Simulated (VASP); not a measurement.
# ZrGe (Fm-3m) in VASP: single point with r2SCAN

Aim: the single point of ZrGe with r2SCAN.

All numbers are computed with VASP 6.6.1; they aren't measurements. Logs are shortened: lines on timing, memory, paths and dates and some standing lists are left out, and cuts for length are marked.

### 1 The cell of the first run

It takes space group Fm-3m (No. 225, cubic). Conventional cell: a = 5.253 Å, b = 5.253 Å, c = 5.253 Å, α = 90.00°, β = 90.00°, γ = 90.00°. Within 3.5 Å of Ge (site symmetry m-3m) lie 6 Zr at 2.63 Å. Zr (site symmetry m-3m) has 6 Ge at 2.63 Å within 3.5 Å.

### 2 Single point, r2SCAN

Input file POSCAR:

```
ZrGe
1.0
    0.0000000000      2.6264070000      2.6264070000
    2.6264070000      0.0000000000      2.6264070000
    2.6264070000      2.6264070000      0.0000000000
Ge Zr
1 1
Direct
    0.0000000000      0.0000000000      0.0000000000
    0.5000000000      0.5000000000      0.5000000000
```

Input file INCAR.step1:

```
SYSTEM = ZrGe
PREC = Accurate ; ENCUT = 550
ISMEAR = -1 ; SIGMA = 0.1
LREAL = .False. ; LASPH = .True.
NELM = 120 ; NBANDS = 20
GGA = PE ; ALGO = Normal
EDIFF = 1E-5 ; LWAVE = .True.
LCHARG = .False. ; GGA_COMPAT = .False.
```

Input file INCAR.step2:

```
SYSTEM = ZrGe
PREC = Accurate ; ENCUT = 550
EDIFF = 1E-6 ; ISMEAR = -1
SIGMA = 0.1 ; LREAL = .False.
LASPH = .True. ; NELM = 120
ALGO = Normal ; ISIF = 2
LWAVE = .False. ; LCHARG = .False.
METAGGA = R2SCAN ; LMIXTAU = .True.
NBANDS = 20 ; ISTART = 1
GGA_COMPAT = .False.
```

Input file KPOINTS:

```
regular mesh
0
Gamma
  11 11 11
  0 0 0
```

Potentials or basis: VASP PAW PBE potentials, release 64 (Ge_d, Zr_sv).

The run is started by

```console
$ cat potpaw_PBE.64/Ge_d/POTCAR potpaw_PBE.64/Zr_sv/POTCAR > POTCAR
$ cp INCAR.step1 INCAR
$ mpirun -np 1 vasp_std > vasp.out
$ cp INCAR.step2 INCAR
$ mpirun -np 1 vasp_std > vasp.out
```

OUTCAR:

```text
SYSTEM = ZrGe
   PREC = Accurate
   ENCUT = 550
   EDIFF = 1E-6
   ISMEAR = -1
   LREAL = .False.
   LASPH = .True.
   NELM = 120
   ISIF = 2
   METAGGA = R2SCAN
   ISTART = 1

 ion  position               nearest neighbor table
   1  0.000  0.000  0.000-   2 2.63   2 2.63   2 2.63   2 2.63   2 2.63   2 2.63
   2  0.500  0.500  0.500-   1 2.63   1 2.63   1 2.63   1 2.63   1 2.63   1 2.63

  LATTYP: Found a face centered cubic cell.
 ALAT       =     5.2528140000

  Lattice vectors:

 A1 = (   0.0000000000,   2.6264070000,   2.6264070000)
 A2 = (   2.6264070000,   0.0000000000,   2.6264070000)
 A3 = (   2.6264070000,   2.6264070000,   0.0000000000)

Analysis of symmetry for initial positions (statically):
=====================================================================
 Subroutine PRICEL returns:
 Original cell was already a primitive cell.

 Routine SETGRP: Setting up the symmetry group for a
 face centered cubic supercell.

 Subroutine GETGRP returns: Found 48 space group operations
 (whereof 48 operations were pure point group operations)
 out of a pool of 48 trial point group operations.

The static configuration has the point symmetry O_h .

Analysis of symmetry for dynamics (positions and initial velocities):
=====================================================================
 Subroutine PRICEL returns:
 Original cell was already a primitive cell.

 Routine SETGRP: Setting up the symmetry group for a
 face centered cubic supercell.

 Subroutine GETGRP returns: Found 48 space group operations
 (whereof 48 operations were pure point group operations)
 out of a pool of 48 trial point group operations.

The dynamic configuration has the point symmetry O_h .

 Subroutine INISYM returns: Found 48 space group operations
 (whereof 48 operations are pure point group operations),
 and found     1 'primitive' translations

----------------------------------------------------------------------------------------

                                     Primitive cell

  volume of cell :      36.2340

  direct lattice vectors                    reciprocal lattice vectors
     0.000000000  2.626407000  2.626407000    -0.190374150  0.190374150  0.190374150
     2.626407000  0.000000000  2.626407000     0.190374150 -0.190374150  0.190374150
     2.626407000  2.626407000  0.000000000     0.190374150  0.190374150 -0.190374150

  length of vectors
     3.714300400  3.714300400  3.714300400     0.329737700  0.329737700  0.329737700

  position of ions in fractional coordinates (direct lattice)
     0.000000000  0.000000000  0.000000000
     0.500000000  0.500000000  0.500000000

  ion indices of the primitive-cell ions
   primitive index   ion index
                 1           1
                 2           2

----------------------------------------------------------------------------------------

 KPOINTS: regular mesh

Automatic generation of k-mesh.
 Grid dimensions read from file:
 generate k-points for:   11   11   11

 Generating k-lattice:

  Cartesian coordinates                     Fractional coordinates (reciprocal lattice)
    -0.017306741  0.017306741  0.017306741     0.090909091  0.000000000  0.000000000
     0.017306741 -0.017306741  0.017306741     0.000000000  0.090909091  0.000000000
     0.017306741  0.017306741 -0.017306741     0.000000000  0.000000000  0.090909091

  Length of vectors
     0.029976155  0.029976155  0.029976155

  Shift w.r.t. Gamma in fractional coordinates (k-lattice)
     0.000000000  0.000000000  0.000000000

 Subroutine IBZKPT returns following result:
 ===========================================

 Found     56 irreducible k-points:

 Following reciprocal coordinates:
            Coordinates               Weight
  0.000000  0.000000  0.000000      1.000000
  0.090909  0.000000  0.000000      8.000000
  0.181818  0.000000  0.000000      8.000000
  0.272727  0.000000  0.000000      8.000000
  0.363636  0.000000  0.000000      8.000000
  0.454545  0.000000  0.000000      8.000000
[... 16 lines left out ...]
 -0.272727  0.181818  0.000000     24.000000
 -0.181818  0.181818  0.000000     12.000000
 [... further k-points ...]
   k-points           NKPTS =     56   k-points in BZ     NKDIM =     56   number of bands    NBANDS=     20
   number of dos      NEDOS =    301   number of ions     NIONS =      2
   total plane-waves  NPLWV =  21952
   dimension x,y,z NGX =    28 NGY =   28 NGZ =   28
   dimension x,y,z NGXF=    56 NGYF=   56 NGZF=   56
   ions per type =               1   1
   NGX,Y,Z   is equivalent  to a cutoff of  12.53, 12.53, 12.53 a.u.
   NGXF,Y,Z  is equivalent  to a cutoff of  25.06, 25.06, 25.06 a.u.
 SYSTEM =  ZrGe
   PREC   = accura    normal or accurate (medium, high low for compatibility)
   ISTART =      1    job   : 0-new  1-cont  2-samecut
   ICHARG =      0    charge: 1-file 2-atom 10-const
   ISPIN  =      1    spin polarized calculation?
   LNONCOLLINEAR =      F non collinear calculations
   LSORBIT =      F    spin-orbit coupling
   LASPH  =      T    aspherical Exc in radial PAW
   ENCUT  =  550.0 eV  40.42 Ry    6.36 a.u.   7.10  7.10  7.10*2*pi/ulx,y,z
   NELM   =    120;   NELMIN=  2; NELMDL=  0     # of ELM steps
   EDIFF  = 0.1E-05   stopping-criterion for ELM
   LREAL  =      F    real-space projection
   EDIFFG = 0.1E-04   stopping-criterion for IOM
   NSW    =      0    number of steps for IOM
   IBRION =     -1    ionic relax: 0-MD 1-quasi-New 2-CG
   NFREE  =      0    steps in history (QN), initial steepest desc. (CG)
   ISIF   =      2    stress and relaxation
   ISYM   =      2    0-nonsym 1-usesym 2-fastsym
   POTIM  = 0.5000    time-step for ionic-motion
   TEBEG  =    0.0;   TEEND  =   0.0 temperature during run
   PSTRESS=    0.0 pullay stress
   NELECT =      26.0000    total number of electrons
   NUPDOWN=      -1.0000    fix difference up-down
   EMIN   =  10.00;   EMAX   =-10.00  energy-range for DOS
   EFERMI =   0.00;   METHOD = LEGACY
   ISMEAR =    -1;   SIGMA  =   0.10  broadening in eV -4-tet -1-fermi 0-gaus
   EFERMI_NEDOS =   21; number of points for ismear=-14 and -15
   IALGO  =     38    algorithm
   IMIX   =      4    mixing-type and parameters
     AMIX     =   0.40;   BMIX     =  1.00
     AMIX_MAG =   1.60;   BMIX_MAG =  1.00
  volume/ion in A,a.u.               =      18.12       122.26
  Fermi-wavevector in a.u.,A,eV,Ry     =   1.465640  2.769658 29.226676  2.148100
  Thomas-Fermi vector in A             =   2.581473
   LORBIT       =      0    0 simple, 1 ext, 2 COOP (PROOUT), +10 PAW based schemes
   METAGGA = R2SCAN    functional components
   LHFCALC =     F    Hartree Fock is set to
   AEXX    =    0.0000 exact exchange contribution
   IVDW    =     0    specifies the selected vdW correction
   LEPSILON=     F    determine dielectric tensor
   LRPA    =     F    only Hartree local field effects (RPA)
 non-spin polarized calculation
  energy-cutoff  :      550.00
  volume of cell :       36.23
 maximum number of plane-waves:      1071
   NGX = 15   NGY = 15   NGZ = 15

 number of electron      26.0000016 magnetization

 Free energy of the ion-electron system (eV)
  ---------------------------------------------------
  ext. energy  EPLUGINS =         0.00000000
  ---------------------------------------------------
  free energy    TOTEN  =       -38.10747625 eV

  energy without entropy =      -38.09294611  energy(sigma->0) =      -38.10021118

 E-fermi :   9.3950     XC(G=0): -12.8201

 val. band max:        9.3841824642   @ k =   0.3636   0.3636   0.0000
 cond. band min:       9.4223025791   @ k =   0.0909   0.0000   0.0000
 fundamental gap:      0.0381201148
 Fermi energy:         9.3950210687

 k-point     1 :       0.0000    0.0000    0.0000
  band No.  band energies     occupation
      1     -41.0823      2.00000
      2     -18.3898      2.00000
      3     -18.3898      2.00000
      4     -18.3898      2.00000
      5     -15.2052      2.00000
      6     -15.2052      2.00000
[... 12 lines left out ...]
     19      17.7708      0.00000
     20      18.4050      0.00000

 k-point     2 :       0.0909    0.0000    0.0000
  band No.  band energies     occupation
      1     -41.0800      2.00000
      2     -18.4189      2.00000
      3     -18.3982      2.00000
      4     -18.3982      2.00000
      5     -15.1965      2.00000
      6     -15.1965      2.00000
[... 12 lines left out ...]
     19      18.1461      0.00000
     20      18.9966      0.00000

 k-point     3 :       0.1818    0.0000    0.0000
  band No.  band energies     occupation
      1     -41.0739      2.00000
      2     -18.4958      2.00000
      3     -18.4205      2.00000
      4     -18.4205      2.00000
      5     -15.1736      2.00000
      6     -15.1736      2.00000
[... 12 lines left out ...]
     19      18.8419      0.00000
     20      20.0402      0.00000

 k-point     4 :       0.2727    0.0000    0.0000
  band No.  band energies     occupation
      1     -41.0658      2.00000
      2     -18.5944      2.00000
      3     -18.4493      2.00000
      4     -18.4493      2.00000
      5     -15.1483      2.00000
      6     -15.1483      2.00000
[... 12 lines left out ...]
     19      17.9951      0.00000
     20      21.4435      0.00000

 k-point     5 :       0.3636    0.0000    0.0000
  band No.  band energies     occupation
      1     -41.0584      2.00000
      2     -18.6831      2.00000
      3     -18.4752      2.00000
      4     -18.4752      2.00000
      5     -15.1401      2.00000
      6     -15.1401      2.00000
[... 12 lines left out ...]
     19      18.0271      0.00000
     20      20.0284      0.00000

 k-point     6 :       0.4545    0.0000    0.0000
  band No.  band energies     occupation
      1     -41.0540      2.00000
      2     -18.7349      2.00000
      3     -18.4904      2.00000
      4     -18.4904      2.00000
      5     -15.1373      2.00000
      6     -15.1373      2.00000
[... 12 lines left out ...]
     19      18.3789      0.00000
     20      19.8522      0.00000

 k-point     7 :       0.0909    0.0909    0.0000
  band No.  band energies     occupation
      1     -41.0793      2.00000
      2     -18.4298      2.00000
      3     -18.3996      2.00000
      4     -18.3996      2.00000
      5     -15.2044      2.00000
      6     -15.1847      2.00000
[... 12 lines left out ...]
     19      18.2740      0.00000
     20      19.2790      0.00000
[... 277 lines left out ...]
 k-point    20 :       0.4545    0.1818    0.0000
  band No.  band energies     occupation
      1     -41.0528      2.00000
      2     -18.6797      2.00000
      3     -18.5153      2.00000
      4     -18.4889      2.00000
      5     -15.1458      2.00000
      6     -15.1441      2.00000
[... 12 lines left out ...]
     19      18.7343      0.00000
     20      20.3196      0.00000

 k-point    21 :      -0.4545    0.1818    0.0000
  band No.  band energies     occupation
      1     -41.0503      2.00000
      2     -18.6996      2.00000
      3     -18.5317      2.00000
      4     -18.4994      2.00000
      5     -15.1432      2.00000
      6     -15.1352      2.00000
[... 12 lines left out ...]
     19      17.3104      0.00000
     20      21.0309      0.00000

 k-point    22 :      -0.3636    0.1818    0.0000
  band No.  band energies     occupation
      1     -41.0517      2.00000
      2     -18.6899      2.00000
      3     -18.5261      2.00000
      4     -18.4969      2.00000
      5     -15.1498      2.00000
      6     -15.1367      2.00000
[... 12 lines left out ...]
     19      18.1289      0.00000
     20      20.2598      0.00000

 k-point    23 :      -0.2727    0.1818    0.0000
  band No.  band energies     occupation
      1     -41.0565      2.00000
      2     -18.6535      2.00000
      3     -18.5006      2.00000
      4     -18.4824      2.00000
      5     -15.1634      2.00000
      6     -15.1401      2.00000
[... 12 lines left out ...]
     19      19.1947      0.00000
     20      19.7242      0.00000

 k-point    24 :      -0.1818    0.1818    0.0000
  band No.  band energies     occupation
      1     -41.0632      2.00000
      2     -18.5994      2.00000
      3     -18.4654      2.00000
      4     -18.4602      2.00000
      5     -15.1746      2.00000
      6     -15.1437      2.00000
[... 12 lines left out ...]
     19      18.1403      0.00000
     20      19.6005      0.00000

 [... further k-points ...]

------------------------ aborting loop because EDIFF is reached ----------------------------------------

  FORCE on cell =-STRESS in cart. coord.  units (eV):
  Direction    XX          YY          ZZ          XY          YZ          ZX
  --------------------------------------------------------------------------------------
  -------------------------------------------------------------------------------------
  Total        4.0750624      4.0750624      4.0750624      0.0000000      0.0000000      0.0000000
  in kB      180.1892058    180.1892058    180.1892058      0.0000000      0.0000000      0.0000000
  external PRESSURE =     180.1892058 kB  Pullay stress =       0.0000000 kB

 VOLUME and BASIS-vectors are now :
 -----------------------------------------------------------------------------
  energy-cutoff  :      550.00
  volume of cell :       36.23
      direct lattice vectors                 reciprocal lattice vectors
     0.000000000  2.626407000  2.626407000    -0.190374150  0.190374150  0.190374150
     2.626407000  0.000000000  2.626407000     0.190374150 -0.190374150  0.190374150
     2.626407000  2.626407000  0.000000000     0.190374150  0.190374150 -0.190374150

 POSITION                                       TOTAL-FORCE (eV/Angst)
 -----------------------------------------------------------------------------------
      0.00000      0.00000      0.00000        -0.000000      0.000000      0.000000
      2.62641      2.62641      2.62641         0.000000      0.000000     -0.000000
 -----------------------------------------------------------------------------------
    total drift:                                0.000000      0.000000      0.000000

  FREE ENERGIE OF THE ION-ELECTRON SYSTEM (eV)
  ---------------------------------------------------
  free  energy   TOTEN  =       -38.1074762465 eV

  energy  without entropy=      -38.0929461075  energy(sigma->0) =      -38.10021118
```

It took 3 min on 1 thread of Intel Xeon 8481C, shared host; peak memory 0.2 GiB.

What came out:

```yaml
Free_energy: -38.1075 eV
Pressure: 18.0 GPa
Band_gap_on_the_k_mesh: zero (bands 13 and 14 overlap by 0.51 eV)
```

Caveat: the cell stands under pressure; the PAW data sets were made with another functional, which shifts forces and pressure a little.

The gap in the log of VASP goes by the Fermi energy; the results here count the filled bands.